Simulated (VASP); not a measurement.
Given:

```yaml
crystal:
  lattice:
    - [1.31941, -2.28528, 0.00000]
    - [1.31941, 2.28528, 0.00000]
    - [0.00000, 0.00000, 4.63744]
  atoms:
    - { symbol: Zn, position: [0.33333, 0.66667, 0.25000] }
    - { symbol: Zn, position: [0.66667, 0.33333, 0.75000] }
```

These are PBEsol GGA, VASP's PBE PAW potentials (set 64) (plane waves; VASP) values and carry that method's errors. Settings: 480 eV cut-off, 24×24×10 Γ-centred mesh, first-order Methfessel-Paxton smearing of 0.10 eV, potentials Zn.

Each row applies one change to this cell, which was relaxed at other settings and keeps the small stress of the first row; at a fixed cut-off the stress holds a Pulay part, so it need not integrate to ΔE exactly. Stress is in GPa, positive when the cell is compressed.

| change | ΔE (meV/atom) | σxx | σyy | σzz | largest shear component, with its sign (GPa) | largest force (eV/Å) |
|---|---|---|---|---|---|---|
| none | 0.0 | 0.48 | 0.48 | 0.80 | 0.00 | 0.000 |
| isotropic strain of +0.5 % | 0.1 | -1.00 | -1.00 | -0.35 | 0.00 | 0.000 |
| isotropic strain of -0.5 % | 1.8 | 2.13 | 2.13 | 2.05 | 0.00 | 0.000 |
| isotropic strain of +1.0 % | 1.9 | -2.34 | -2.34 | -1.42 | 0.00 | 0.000 |
| isotropic strain of -1.0 % | 5.7 | 3.93 | 3.93 | 3.39 | 0.00 | 0.000 |
| isotropic strain of +1.5 % | 5.3 | -3.55 | -3.55 | -2.40 | 0.00 | 0.000 |
| isotropic strain of -1.5 % | 11.6 | 5.87 | 5.87 | 4.85 | 0.00 | 0.000 |
| isotropic strain of +2.0 % | 10.2 | -4.66 | -4.66 | -3.31 | 0.00 | 0.000 |
| isotropic strain of -2.0 % | 19.9 | 7.98 | 7.98 | 6.47 | 0.00 | 0.000 |
| isotropic strain of +2.5 % | 16.5 | -5.68 | -5.68 | -4.14 | 0.00 | 0.000 |
| isotropic strain of -2.5 % | 30.6 | 10.25 | 10.25 | 8.19 | 0.00 | 0.000 |
| isotropic strain of +3.0 % | 24.2 | -6.60 | -6.60 | -4.91 | 0.00 | 0.000 |
| isotropic strain of -3.0 % | 43.9 | 12.69 | 12.69 | 10.04 | 0.00 | 0.000 |

Failed runs are left out, and for metals the shear rows, which the mesh's noise covers.

The compound is Zn in the hcp structure.
